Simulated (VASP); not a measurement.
# SnAu (P1) in VASP: single point with r2SCAN

Aim: the single point of SnAu with r2SCAN.

All numbers are computed with VASP 6.6.1; they aren't measurements. Logs are shortened: lines on timing, memory, paths and dates and some standing lists are left out, and cuts for length are marked.

### 1 The cell of the first run

The typed cell holds 2 atoms: a = 4.171 Å, b = 4.296 Å, c = 4.208 Å, α = 61.15°, β = 62.52°, γ = 60.52°.

### 2 Single point, r2SCAN

POSCAR reads:

```
SnAu
1.0
   -0.0403300000      2.8889240000      3.0089130000
    3.0296550000     -0.0765020000      3.0450860000
    3.0267580000      2.9222000000     -0.0736050000
Sn Au
1 1
Direct
    0.9836680000      0.9723500000      0.0322090000
    0.2568660000      0.2447010000      0.2305160000
```

INCAR.step1 reads:

```
SYSTEM = SnAu
PREC     = Accurate       ! precision mode
ENCUT    = 550            ! plane-wave cutoff, eV
ISMEAR   = 1              ! smearing method
SIGMA    = 0.0724         ! smearing width, eV
LREAL    = .FALSE.        ! projectors in reciprocal space
LASPH    = .TRUE.         ! aspherical terms in the spheres
NELM     = 120            ! most SCF steps
NBANDS   = 20             ! bands
GGA      = PE             ! functional
ALGO     = Normal         ! electronic algorithm
EDIFF    = 1E-5           ! SCF threshold, eV
LWAVE    = .TRUE.         ! write WAVECAR
LCHARG   = .FALSE.        ! write CHGCAR
GGA_COMPAT= .FALSE.
```

INCAR.step2 reads:

```
SYSTEM = SnAu
PREC     = Accurate       ! precision mode
ENCUT    = 550            ! plane-wave cutoff, eV
EDIFF    = 1E-6           ! SCF threshold, eV
ISMEAR   = 1              ! smearing method
SIGMA    = 0.0724         ! smearing width, eV
LREAL    = .FALSE.        ! projectors in reciprocal space
LASPH    = .TRUE.         ! aspherical terms in the spheres
NELM     = 120            ! most SCF steps
ALGO     = Normal         ! electronic algorithm
ISIF     = 2              ! what is computed and relaxed
LWAVE    = .FALSE.        ! write WAVECAR
LCHARG   = .TRUE.         ! write CHGCAR
METAGGA  = R2SCAN         ! meta-GGA
LMIXTAU  = .TRUE.       
LELF     = .TRUE.         ! ELF
LVHAR    = .TRUE.       
NBANDS   = 20             ! bands
ISTART   = 1            
GGA_COMPAT= .FALSE.
```

KPOINTS reads:

```
regular mesh
0
G
  5 5 5
  0 0 0
```

Potentials or basis: VASP PAW PBE potentials, release 64 (Sn_d, Au).

On the command line:

```console
> cat potpaw_PBE.64/Sn_d/POTCAR potpaw_PBE.64/Au/POTCAR > POTCAR
> cp INCAR.step1 INCAR
> mpirun -np 1 vasp_std > vasp.out
> cp INCAR.step2 INCAR
> mpirun -np 1 vasp_std > vasp.out
```

OUTCAR:

```text
SYSTEM = SnAu
   PREC = Accurate
   ENCUT = 550
   EDIFF = 1E-6
   ISMEAR = 1
   LREAL = .FALSE.
   LASPH = .TRUE.
   NELM = 120
   ISIF = 2
   METAGGA = R2SCAN
   ISTART = 1

 ion  position               nearest neighbor table
   1  0.984  0.972  0.032-   2 2.52   2 2.55   2 2.57   2 2.83
   2  0.257  0.245  0.231-   1 2.52   1 2.55   1 2.57   1 2.83

  LATTYP: Found a triclinic cell.
 ALAT       =     4.1714584773
 B/A-ratio  =     1.0424577242
 C/A-ratio  =     1.0299001236
 COS(alpha) =     0.0051845758
 COS(beta)  =     0.4921057596
 COS(gamma) =     0.5128255878

  Lattice vectors:

 A1 = (  -0.0403300000,   2.8889240000,   3.0089130000)
 A2 = (  -3.0670880000,  -0.0332760000,   3.0825180000)
 A3 = (   3.0296550000,  -0.0765020000,   3.0450860000)

Analysis of symmetry for initial positions (statically):
=====================================================================
 Subroutine PRICEL returns:
 Original cell was already a primitive cell.

 Routine SETGRP: Setting up the symmetry group for a
 triclinic supercell.

 Subroutine GETGRP returns: Found  1 space group operations
 (whereof  1 operations were pure point group operations)
 out of a pool of  2 trial point group operations.

The static configuration has the point symmetry C_1 .

Analysis of symmetry for dynamics (positions and initial velocities):
=====================================================================
 Subroutine PRICEL returns:
 Original cell was already a primitive cell.

 Routine SETGRP: Setting up the symmetry group for a
 triclinic supercell.

 Subroutine GETGRP returns: Found  1 space group operations
 (whereof  1 operations were pure point group operations)
 out of a pool of  2 trial point group operations.

The dynamic configuration has the point symmetry C_1 .

 Subroutine INISYM returns: Found  1 space group operations
 (whereof  1 operations are pure point group operations),
 and found     1 'primitive' translations

----------------------------------------------------------------------------------------

                                     Primitive cell

  volume of cell :      54.9647

  direct lattice vectors                    reciprocal lattice vectors
    -0.040330000  2.888924000  3.008913000    -0.161789560  0.171741702  0.165284374
     3.029655000 -0.076502000  3.045086000     0.163837518 -0.165638640  0.161229324
     3.026758000  2.922200000 -0.073605000     0.164236411  0.168085548 -0.159181312

  length of vectors
     4.171458477  4.296185601  4.207842027     0.288079847  0.283326289  0.283839814

  position of ions in fractional coordinates (direct lattice)
     0.983668000  0.972350000  0.032209000
     0.256866000  0.244701000  0.230516000

  ion indices of the primitive-cell ions
   primitive index   ion index
                 1           1
                 2           2

----------------------------------------------------------------------------------------

 KPOINTS: regular mesh

Automatic generation of k-mesh.
 Grid dimensions read from file:
 generate k-points for:    5    5    5

 Generating k-lattice:

  Cartesian coordinates                     Fractional coordinates (reciprocal lattice)
    -0.032357912  0.034348340  0.033056875     0.200000000  0.000000000 -0.000000000
     0.032767504 -0.033127728  0.032245865    -0.000000000  0.200000000  0.000000000
     0.032847282  0.033617110 -0.031836262     0.000000000  0.000000000  0.200000000

  Length of vectors
     0.057615969  0.056665258  0.056767963

  Shift w.r.t. Gamma in fractional coordinates (k-lattice)
     0.000000000  0.000000000  0.000000000

 Subroutine IBZKPT returns following result:
 ===========================================

 Found     63 irreducible k-points:

 Following reciprocal coordinates:
            Coordinates               Weight
  0.000000  0.000000  0.000000      1.000000
  0.200000 -0.000000  0.000000      2.000000
  0.400000 -0.000000 -0.000000      2.000000
  0.000000  0.200000  0.000000      2.000000
  0.200000  0.200000  0.000000      2.000000
  0.400000  0.200000  0.000000      2.000000
[... 16 lines left out ...]
 -0.200000  0.200000  0.200000      2.000000
  0.000000  0.400000  0.200000      2.000000
 [... further k-points ...]
   k-points           NKPTS =     63   k-points in BZ     NKDIM =     63   number of bands    NBANDS=     20
   number of dos      NEDOS =    301   number of ions     NIONS =      2
   total plane-waves  NPLWV =  36864
   dimension x,y,z NGX =    32 NGY =   36 NGZ =   32
   dimension x,y,z NGXF=    64 NGYF=   72 NGZF=   64
   ions per type =               1   1
   NGX,Y,Z   is equivalent  to a cutoff of  12.75, 13.93, 12.64 a.u.
   NGXF,Y,Z  is equivalent  to a cutoff of  25.51, 27.86, 25.29 a.u.
 SYSTEM =  SnAu
   PREC   = accura    normal or accurate (medium, high low for compatibility)
   ISTART =      1    job   : 0-new  1-cont  2-samecut
   ICHARG =      0    charge: 1-file 2-atom 10-const
   ISPIN  =      1    spin polarized calculation?
   LNONCOLLINEAR =      F non collinear calculations
   LSORBIT =      F    spin-orbit coupling
   LASPH  =      T    aspherical Exc in radial PAW
   ENCUT  =  550.0 eV  40.42 Ry    6.36 a.u.   7.98  8.22  8.05*2*pi/ulx,y,z
   NELM   =    120;   NELMIN=  2; NELMDL=  0     # of ELM steps
   EDIFF  = 0.1E-05   stopping-criterion for ELM
   LREAL  =      F    real-space projection
   EDIFFG = 0.1E-04   stopping-criterion for IOM
   NSW    =      0    number of steps for IOM
   IBRION =     -1    ionic relax: 0-MD 1-quasi-New 2-CG
   NFREE  =      0    steps in history (QN), initial steepest desc. (CG)
   ISIF   =      2    stress and relaxation
   ISYM   =      2    0-nonsym 1-usesym 2-fastsym
   POTIM  = 0.5000    time-step for ionic-motion
   TEBEG  =    0.0;   TEEND  =   0.0 temperature during run
   PSTRESS=    0.0 pullay stress
   NELECT =      25.0000    total number of electrons
   NUPDOWN=      -1.0000    fix difference up-down
   EMIN   =  10.00;   EMAX   =-10.00  energy-range for DOS
   EFERMI =   0.00;   METHOD = LEGACY
   ISMEAR =     1;   SIGMA  =   0.07  broadening in eV -4-tet -1-fermi 0-gaus
   EFERMI_NEDOS =   21; number of points for ismear=-14 and -15
   IALGO  =     38    algorithm
   IMIX   =      4    mixing-type and parameters
     AMIX     =   0.40;   BMIX     =  1.00
     AMIX_MAG =   1.60;   BMIX_MAG =  1.00
  volume/ion in A,a.u.               =      27.48       185.46
  Fermi-wavevector in a.u.,A,eV,Ry     =   1.259003  2.379171 21.566443  1.585089
  Thomas-Fermi vector in A             =   2.392585
   LORBIT       =      0    0 simple, 1 ext, 2 COOP (PROOUT), +10 PAW based schemes
   METAGGA = R2SCAN    functional components
   LHFCALC =     F    Hartree Fock is set to
   AEXX    =    0.0000 exact exchange contribution
   IVDW    =     0    specifies the selected vdW correction
   LEPSILON=     F    determine dielectric tensor
   LRPA    =     F    only Hartree local field effects (RPA)
 non-spin polarized calculation
 Methfessel and Paxton  Order N= 1 SIGMA  =   0.07
  energy-cutoff  :      550.00
  volume of cell :       54.96
 maximum number of plane-waves:      1628
   NGX = 15   NGY = 17   NGZ = 17

 number of electron      25.0000002 magnetization

 Free energy of the ion-electron system (eV)
  ---------------------------------------------------
  ext. energy  EPLUGINS =         0.00000000
  ---------------------------------------------------
  free energy    TOTEN  =       -74.76481644 eV

  energy without entropy =      -74.76476469  energy(sigma->0) =      -74.76479919

 E-fermi :   6.0148     XC(G=0): -10.6011

 val. band max:        5.9851304064   @ k =   0.4000  -0.2000   0.4000
 cond. band min:       6.0222122168   @ k =  -0.4000  -0.0000   0.2000
 fundamental gap:      0.0370818104
 Fermi energy:         6.0147609972

 k-point     1 :       0.0000    0.0000    0.0000
  band No.  band energies     occupation
      1     -16.3240      2.00000
      2     -16.3123      2.00000
      3     -16.2986      2.00000
      4     -16.2534      2.00000
      5     -16.2500      2.00000
      6      -4.4339      2.00000
[... 12 lines left out ...]
     19      14.0992      0.00000
     20      16.8989      0.00000

 k-point     2 :       0.2000   -0.0000    0.0000
  band No.  band energies     occupation
      1     -16.3289      2.00000
      2     -16.3109      2.00000
      3     -16.2999      2.00000
      4     -16.2507      2.00000
      5     -16.2487      2.00000
      6      -3.9782      2.00000
[... 12 lines left out ...]
     19      15.3038      0.00000
     20      16.5513      0.00000

 k-point     3 :       0.4000   -0.0000   -0.0000
  band No.  band energies     occupation
      1     -16.3374      2.00000
      2     -16.3083      2.00000
      3     -16.3005      2.00000
      4     -16.2478      2.00000
      5     -16.2465      2.00000
      6      -3.0493      2.00000
[... 12 lines left out ...]
     19      17.1420      0.00000
     20      17.8974      0.00000

 k-point     4 :       0.0000    0.2000    0.0000
  band No.  band energies     occupation
      1     -16.3250      2.00000
      2     -16.3135      2.00000
      3     -16.3023      2.00000
      4     -16.2514      2.00000
      5     -16.2484      2.00000
      6      -4.0000      2.00000
[... 12 lines left out ...]
     19      15.4364      0.00000
     20      16.5594      0.00000

 k-point     5 :       0.2000    0.2000    0.0000
  band No.  band energies     occupation
      1     -16.3306      2.00000
      2     -16.3091      2.00000
      3     -16.2987      2.00000
      4     -16.2514      2.00000
      5     -16.2477      2.00000
      6      -3.8634      2.00000
[... 12 lines left out ...]
     19      15.6825      0.00000
     20      17.4938      0.00000
[... 353 lines left out ...]
      6      -3.2949      2.00000
[... 12 lines left out ...]
     19      15.9265      0.00000
     20      17.8652      0.00000

 k-point    22 :      -0.4000    0.2000    0.2000
  band No.  band energies     occupation
      1     -16.3356      2.00000
      2     -16.3126      2.00000
      3     -16.2985      2.00000
      4     -16.2488      2.00000
      5     -16.2440      2.00000
      6      -2.6353      2.00000
[... 12 lines left out ...]
     19      17.3827      0.00000
     20      17.9965      0.00000

 k-point    23 :      -0.2000    0.2000    0.2000
  band No.  band energies     occupation
      1     -16.3279      2.00000
      2     -16.3193      2.00000
      3     -16.2973      2.00000
      4     -16.2520      2.00000
      5     -16.2431      2.00000
      6      -3.0649      2.00000
[... 12 lines left out ...]
     19      17.8849      0.00000
     20      18.5773      0.00000

 k-point    24 :       0.0000    0.4000    0.2000
  band No.  band energies     occupation
      1     -16.3252      2.00000
      2     -16.3227      2.00000
      3     -16.2992      2.00000
      4     -16.2528      2.00000
      5     -16.2430      2.00000
      6      -3.0641      2.00000
[... 12 lines left out ...]
     19      17.5920      0.00000
     20      18.8635      0.00000

 [... further k-points ...]

------------------------ aborting loop because EDIFF is reached ----------------------------------------

  FORCE on cell =-STRESS in cart. coord.  units (eV):
  Direction    XX          YY          ZZ          XY          YZ          ZX
  --------------------------------------------------------------------------------------
  -------------------------------------------------------------------------------------
  Total        2.5582521      1.8751858      2.2513187     -1.6722570      1.5413320      0.9871171
  in kB       74.5709768     54.6601458     65.6241150    -48.7449382     44.9285792     28.7736635
  external PRESSURE =      64.9517459 kB  Pullay stress =       0.0000000 kB

 VOLUME and BASIS-vectors are now :
 -----------------------------------------------------------------------------
  energy-cutoff  :      550.00
  volume of cell :       54.96
      direct lattice vectors                 reciprocal lattice vectors
    -0.040330000  2.888924000  3.008913000    -0.161789560  0.171741702  0.165284374
     3.029655000 -0.076502000  3.045086000     0.163837518 -0.165638640  0.161229324
     3.026758000  2.922200000 -0.073605000     0.164236411  0.168085548 -0.159181312

 POSITION                                       TOTAL-FORCE (eV/Angst)
 -----------------------------------------------------------------------------------
      3.00370      2.86148      5.91829        -0.951917     -0.359951      0.666824
      1.42872      1.39696      1.50106         0.951917      0.359951     -0.666824
 -----------------------------------------------------------------------------------
    total drift:                               -0.000294     -0.000220      0.000042

  FREE ENERGIE OF THE ION-ELECTRON SYSTEM (eV)
  ---------------------------------------------------
  free  energy   TOTEN  =       -74.7648164448 eV

  energy  without entropy=      -74.7647646909  energy(sigma->0) =      -74.76479919
```

It took 3 min on 1 thread of Intel Xeon 8481C, shared host; peak memory 0.25 GiB.

What came out:

| Property | Result |
| --- | --- |
| Free energy | -74.7648 eV |
| Pressure | 6.5 GPa |
| Largest force | 1.217 eV/Å |
| Band gap on the k mesh | zero (an odd number of electrons rules out a gap without spin polarisation) |

Forces on the atoms (eV/Å):
```
Sn  -0.952 -0.360  0.667
Au   0.952  0.360 -0.667
```

Caveat: the k points lie up to 0.36 Å⁻¹ apart, too coarse for converged energies and pressures of a metal; the PAW data sets were made with another functional, which shifts forces and pressure a little; spin-orbit coupling is left out, which moves the levels of the heavy elements.

The gap in the log of VASP goes by the Fermi energy; the results here count the filled bands.